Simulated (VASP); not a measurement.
A cell of Cr (bcc, AFM order) near equilibrium:

```xyz
2
Lattice="2.8573 0.0000 0.0000 0.0000 2.8573 0.0000 0.0000 0.0000 2.8573" Properties=species:S:1:pos:R:3 pbc="T T T"
Cr     0.0000     0.0000     0.0000
Cr     1.4287     1.4287     1.4287
```
Starting moments (μB, in the order of the record's atoms Cr Cr): 1.0 -1.0.

Computed with PBE GGA, VASP's PBE PAW potentials (set 64) (plane waves; VASP).

```
run               ΔE (meV/atom)   σxx   σyy   σzz  largest shear component, with its sign (GPa)  largest force (eV/Å)
----------------  -------------  ----  ----  ----  --------------------------------------------  --------------------
as it is                    0.0  1.25  1.25  1.25                                          0.00                 0.000
after one change           35.0  2.34  2.34  2.02                                          0.00                 0.989
```
Stress is in GPa, positive when the cell is compressed.

Question: Name the change that produced these shifts.
A. atom 1 (Cr) moved by -0.150 Å along z
B. isotropic strain of +3.0 %
C. isotropic strain of -1.5 %
D. atom 2 (Cr) moved by 0.075 Å along x

Answer: A, atom 1 (Cr) moved by -0.150 Å along z

The compound is Cr in the bcc, AFM order structure. The spin order is the one that the start imposed; others were not tried in this run.
